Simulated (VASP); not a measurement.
Consider the following.

```xyz
2
Lattice="3.4883 -1.9706 -0.0432 3.4883 1.9706 -0.0432 2.4152 0.0000 3.1969" Properties=species:S:1:pos:R:3 pbc="T T T"
Sb     2.3469     0.0000     0.7773
Sb     7.0448     0.0000     2.3332
```

These are PBEsol GGA, VASP's PBE PAW potentials (set 64) (plane waves; VASP 6.6.1) values and carry that method's errors. Run with 500 eV cut-off, 11×11×11 Γ-centred mesh, first-order Methfessel-Paxton smearing of 0.10 eV, potentials Sb.

Energy and stress use the plane-wave basis of the starting cell.

The ions, cell shape and volume at an external pressure of 45.0 GPa are relaxed. What does this cell relax into?

```xyz
2
Lattice="3.5177 -1.8861 0.0173 3.5177 1.8861 0.0173 2.4900 0.0000 3.1192" Properties=species:S:1:pos:R:3 pbc="T T T"
Sb     2.3821     0.0000     0.7887
Sb     7.1433     0.0000     2.3651
```
Space group R-3m (166), at a tolerance of 0.03 Å.

How do energy and volume change from the first to the last step?

The energy (σ→0) changes by +360.6 meV/atom and the volume by -7.1 %, in 18 ionic steps.

```csv
step,E(σ→0) (eV),max force (eV/Å),pressure (GPa),volume (Å³)
1,-8.1133,0.011,29.93,44.36
2,-2.6799,0.021,139.41,32.27
3,-7.4967,0.017,42.99,41.62
4,-7.4228,0.017,44.53,41.35
5,-7.4002,0.017,45.02,41.27
6,-7.3995,0.005,45.03,41.27
7,-7.3969,0.035,45.04,41.26
8,-7.3895,0.127,45.14,41.22
9,-7.3925,0.121,45.09,41.23
10,-7.4013,0.105,44.97,41.26
11,-7.4178,0.070,44.68,41.32
12,-7.4446,0.002,43.74,41.42
13,-7.4259,0.050,44.42,41.35
14,-7.3888,0.013,45.10,41.22
15,-7.4115,0.035,44.69,41.30
16,-7.4007,0.025,44.89,41.26
17,-7.3977,0.022,44.97,41.25
18,-7.3920,0.016,45.13,41.23
```

The cell is that of A7 antimony under compression, but its atoms sit at about 1/4 and 3/4 of the body diagonal, so the pairing of layers that marks A7 is gone and a rhombohedrally distorted simple cubic lattice is left. It is a hypothetical phase here: real antimony is body-centred cubic at this pressure. This run relaxes it under an external pressure of 45 GPa. Symmetry was kept, so distortions that lower it aren't found.
